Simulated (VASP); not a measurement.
# ZrTi7O16 (a cell with a defect) in VASP: single point with PBE

Aim: the single point of ZrTi7O16 (a cell with a defect) with PBE.

Everything below comes from runs of VASP 6.6.1. Logs are shortened: lines on timing, memory, paths and dates and some standing lists are left out, and cuts for length are marked.

## (1) The cell of the first run

The cell holds a defect, 24 atoms: a = 5.352 Å, b = 5.352 Å, c = 10.240 Å, α = 105.15°, β = 74.85°, γ = 90.00°.

## (2) Single point, PBE

Contents of INCAR:

```
ALGO = Normal ; EDIFF = 1E-7
ENCUT = 520 ; GGA = PE
ISIF = 2 ; ISMEAR = 0
ISYM = 0 ; LASPH = T
LCHARG = F ; LREAL = Auto
LUSENCCL = F ; LWAVE = F
NBANDS = 114 ; NELM = 60
PREC = Accurate ; SIGMA = 0.01
```

Contents of KPOINTS:

```
k-points
0
Gamma
  3 3 2
```

Contents of POSCAR:

```
ZrTi7O16
1.0
   -3.7842000000     -3.7842000000      0.0000000000
   -3.7842000000      3.7842000000      0.0000000000
    0.0000000000     -3.7842000000     -9.5146000000
Zr Ti O
1 7 16
Direct
    0.0000000000      0.0000000000      0.0000000000
    0.2500000000      0.2500000000      0.5000000000
    0.5000000000      0.5000000000      0.0000000000
    0.7500000000      0.7500000000      0.5000000000
    0.8756201687      0.1243798313      0.7423541132
    0.1243798313      0.3820257181      0.2576458868
    0.3820257181      0.6179742819      0.7423541132
    0.6179742819      0.8756201687      0.2576458868
    0.1110351101      0.8889648899      0.7779297798
    0.3531799511      0.1468200489      0.2936400978
    0.6075673538      0.3924326462      0.7848652923
    0.8531799511      0.6468200489      0.2936400978
    0.9700579050      0.0299420950      0.5364483516
    0.2339175436      0.2838273003      0.0499097567
    0.4934937433      0.5065062567      0.5364483516
    0.7161726997      0.7660824564      0.0499097567
    0.7660824564      0.2339175436      0.9500902433
    0.0299420950      0.4934937433      0.4635516484
    0.2838273003      0.7161726997      0.9500902433
    0.5065062567      0.9700579050      0.4635516484
    0.3924326462      0.6075673538      0.2151347077
    0.6468200489      0.8531799511      0.7063599022
    0.8889648899      0.1110351101      0.2220702202
    0.1468200489      0.3531799511      0.7063599022
```

Potentials or basis: VASP PAW PBE potentials, release 64 (Zr_sv, Ti_sv, O).

On the command line:

```console
$ cat potpaw_PBE.64/Zr_sv/POTCAR potpaw_PBE.64/Ti_sv/POTCAR potpaw_PBE.64/O/POTCAR > POTCAR
$ mpirun -np 1 vasp_std > vasp.out
```

OUTCAR:

```text
EDIFF = 1E-7
   ENCUT = 520
   GGA = PE
   ISIF = 2
   ISMEAR = 0
   ISYM = 0
   LASPH = T
   LREAL = Auto
   NELM = 60
   PREC = Accurate

 ion  position               nearest neighbor table
   1  0.000  0.000  0.000-  19 2.02  16 2.02  14 2.02  17 2.02   9 2.11  23 2.11   5 3.11   6 3.11
                             8 3.11   7 3.11
   2  0.250  0.250  0.500-  18 1.93  15 1.93  13 1.93  20 1.93  10 1.96  24 1.96
   3  0.500  0.500  0.000-  17 1.89  16 1.89  14 1.89  19 1.89  11 2.05  21 2.05
   4  0.750  0.750  0.500-  20 1.93  15 1.93  13 1.93  18 1.93  12 1.96  22 1.96
   5  0.876  0.124  0.742-  11 1.91  22 1.92  24 1.92   9 1.95  13 1.96  17 1.98   1 3.11
   6  0.124  0.382  0.258-  21 1.91  12 1.92  10 1.92  23 1.95  18 1.96  14 1.98   1 3.11
   7  0.382  0.618  0.742-  11 1.91  22 1.92  24 1.92   9 1.95  15 1.96  19 1.98   1 3.11
   8  0.618  0.876  0.258-  21 1.91  10 1.92  12 1.92  23 1.95  20 1.96  16 1.98   1 3.11
   9  0.111  0.889  0.778-   5 1.95   7 1.95   1 2.11
  10  0.353  0.147  0.294-   8 1.92   6 1.92   2 1.96
  11  0.608  0.392  0.785-   7 1.91   5 1.91   3 2.05
  12  0.853  0.647  0.294-   6 1.92   8 1.92   4 1.96
  13  0.970  0.030  0.536-   2 1.93   4 1.93   5 1.96
  14  0.234  0.284  0.050-   3 1.89   6 1.98   1 2.02
[... 8 lines left out ...]
  23  0.889  0.111  0.222-   6 1.95   8 1.95   1 2.11
  24  0.147  0.353  0.706-   5 1.92   7 1.92   2 1.96

IMPORTANT INFORMATION: All symmetrisations will be switched off!
NOSYMM: (Re-)initialisation of all symmetry stuff for point group C_1.

----------------------------------------------------------------------------------------

                                     Primitive cell

  volume of cell :     272.5014

  direct lattice vectors                    reciprocal lattice vectors
    -3.784200000 -3.784200000  0.000000000    -0.132128323 -0.132128323  0.052550817
    -3.784200000  3.784200000  0.000000000    -0.132128323  0.132128323 -0.052550817
     0.000000000 -3.784200000 -9.514600000    -0.000000000  0.000000000 -0.105101633

  length of vectors
     5.351666963  5.351666963 10.239520633     0.194106609  0.194106609  0.105101633

  position of ions in fractional coordinates (direct lattice)
     0.000000000  0.000000000  0.000000000
     0.250000000  0.250000000  0.500000000
     0.500000000  0.500000000  0.000000000
     0.750000000  0.750000000  0.500000000
     0.875620169  0.124379831  0.742354113
     0.124379831  0.382025718  0.257645887
[... 16 lines left out ...]
     0.888964890  0.111035110  0.222070220
     0.146820049  0.353179951  0.706359902

  ion indices of the primitive-cell ions
   primitive index   ion index
                 1           1
                 2           2
                 3           3
                 4           4
                 5           5
[... 107 lines left out ...]
   TEBEG  =    0.0;   TEEND  =   0.0 temperature during run
   PSTRESS=    0.0 pullay stress
   NELECT =     192.0000    total number of electrons
   NUPDOWN=      -1.0000    fix difference up-down
   EMIN   =  10.00;   EMAX   =-10.00  energy-range for DOS
   EFERMI =   0.00;   METHOD = LEGACY
   ISMEAR =     0;   SIGMA  =   0.01  broadening in eV -4-tet -1-fermi 0-gaus
   EFERMI_NEDOS =   21; number of points for ismear=-14 and -15
   IALGO  =     38    algorithm
   IMIX   =      4    mixing-type and parameters
     AMIX     =   0.40;   BMIX     =  1.00
     AMIX_MAG =   1.60;   BMIX_MAG =  1.00
  volume/ion in A,a.u.               =      11.35        76.62
  Fermi-wavevector in a.u.,A,eV,Ry     =   1.456752  2.752862 28.873289  2.122127
  Thomas-Fermi vector in A             =   2.573634
   LORBIT       =      0    0 simple, 1 ext, 2 COOP (PROOUT), +10 PAW based schemes
   GGA     = PE    functional components
   LHFCALC =     F    Hartree Fock is set to
   AEXX    =    0.0000 exact exchange contribution
   IVDW    =     0    specifies the selected vdW correction
   LEPSILON=     F    determine dielectric tensor
   LRPA    =     F    only Hartree local field effects (RPA)
 non-spin polarized calculation
 Gauss-broadening in eV      SIGMA  =   0.01
  energy-cutoff  :      520.00
  volume of cell :      272.50
 maximum number of plane-waves:      7358
   NGX = 19   NGY = 19   NGZ = 39

 number of electron     192.0000003 magnetization

 Free energy of the ion-electron system (eV)
  ---------------------------------------------------
  ext. energy  EPLUGINS =         0.00000000
  ---------------------------------------------------
  free energy    TOTEN  =      -216.46222257 eV

  energy without entropy =     -216.46222257  energy(sigma->0) =     -216.46222257

 E-fermi :   3.8824     XC(G=0): -10.8058

 val. band max:        3.7637609636   @ k =   0.0000   0.0000   0.5000
 cond. band min:       5.8679942463   @ k =   0.0000   0.0000   0.0000
 fundamental gap:      2.1042332827
 Fermi energy:         3.8824095061

 k-point     1 :       0.0000    0.0000    0.0000
  band No.  band energies     occupation
      1     -52.6325      2.00000
      2     -52.6155      2.00000
      3     -52.5740      2.00000
      4     -52.5693      2.00000
      5     -52.5693      2.00000
      6     -52.5638      2.00000
[... 1099 lines left out ...]
    107       7.4535      0.00000
    108       7.5257      0.00000
 [bands above 108 left out]

------------------------ aborting loop because EDIFF is reached ----------------------------------------

  FORCE on cell =-STRESS in cart. coord.  units (eV):
  Direction    XX          YY          ZZ          XY          YZ          ZX
  --------------------------------------------------------------------------------------
  -------------------------------------------------------------------------------------
  Total       19.9561113     19.9519052     19.4410070     -0.0000017      0.0043840      0.0000017
  in kB      117.3323602    117.3076304    114.3037939     -0.0000099      0.0257756      0.0000102
  external PRESSURE =     116.3145948 kB  Pullay stress =       0.0000000 kB

 VOLUME and BASIS-vectors are now :
 -----------------------------------------------------------------------------
  energy-cutoff  :      520.00
  volume of cell :      272.50
      direct lattice vectors                 reciprocal lattice vectors
    -3.784200000 -3.784200000  0.000000000    -0.132128323 -0.132128323  0.052550817
    -3.784200000  3.784200000  0.000000000    -0.132128323  0.132128323 -0.052550817
     0.000000000 -3.784200000 -9.514600000    -0.000000000  0.000000000 -0.105101633

 POSITION                                       TOTAL-FORCE (eV/Angst)
 -----------------------------------------------------------------------------------
      0.00000      0.00000      0.00000         0.000014      0.000048     -0.000129
     -1.89210     -1.89210     -4.75730        -0.000011     -0.000024      0.000174
     -3.78420      0.00000      0.00000         0.000020     -0.000129      0.000364
     -5.67630     -1.89210     -4.75730         0.000010      0.000045      0.000126
     -3.78420     -5.65206     -7.06320         0.000017     -0.013633     -0.000153
     -1.91634      0.00000     -2.45140         0.018500     -0.003977     -0.003299
[... 16 lines left out ...]
     -3.78420     -3.78420     -2.11291         0.000042     -0.001316     -0.036322
     -1.89210     -1.89210     -6.72073         0.000028     -0.004155     -0.038794
 -----------------------------------------------------------------------------------
    total drift:                                0.000016     -0.006138      0.002744

  FREE ENERGIE OF THE ION-ELECTRON SYSTEM (eV)
  ---------------------------------------------------
  free  energy   TOTEN  =      -216.4622225727 eV

  energy  without entropy=     -216.4622225727  energy(sigma->0) =     -216.46222257
```

stdout:

```text
Offloading initialized ...    1 GPUs detected
 POSCAR found type information on POSCAR ZrTiO
 POSCAR found :  3 types and      24 ions
 scaLAPACK will be used selectively (only on CPU)
 LDA part: xc-table for (Slater+PW92), standard interpolation
 -----------------------------------------------------------------------------
|                                                                             |
|           W    W    AA    RRRRR   N    N  II  N    N   GGGG   !!!           |
[... 13 lines left out ...]
|                                                                             |
 -----------------------------------------------------------------------------

 POSCAR, INCAR and KPOINTS ok, starting setup
 FFT: planning ... GRIDC
 FFT: planning ... GRID_SOFT
 FFT: planning ... GRID
 WAVECAR not read
 entering main loop
```

Run time: 2.8 min. Hardware: 1 × NVIDIA H100 80GB with 1 thread of AMD EPYC 7R13 (Zen 3), shared host; peak memory 1.5 GiB.

What came out:

* Free energy: -216.4622 eV
* Pressure: 11.6 GPa
* Largest force: 0.040 eV/Å
* Band gap on the k mesh: 2.10 eV

Forces on the atoms (eV/Å):
```
Zr   0.000  0.000  0.000
Ti   0.000  0.000  0.000
Ti   0.000  0.000  0.000
Ti   0.000  0.000  0.000
Ti   0.000 -0.014  0.000
Ti   0.018 -0.004 -0.003
Ti   0.000  0.014  0.008
Ti  -0.018 -0.004 -0.003
O    0.000  0.002  0.036
O    0.000  0.005  0.038
O    0.000  0.002  0.028
O    0.000  0.005  0.038
O    0.000  0.000  0.037
O    0.026  0.000  0.023
O    0.000 -0.007  0.039
O   -0.026  0.000  0.023
O    0.000 -0.023 -0.023
O   -0.005  0.005 -0.039
O    0.000  0.024 -0.024
O    0.005  0.005 -0.039
O    0.000 -0.002 -0.028
O    0.000 -0.004 -0.039
O    0.000 -0.001 -0.036
O    0.000 -0.004 -0.039
```
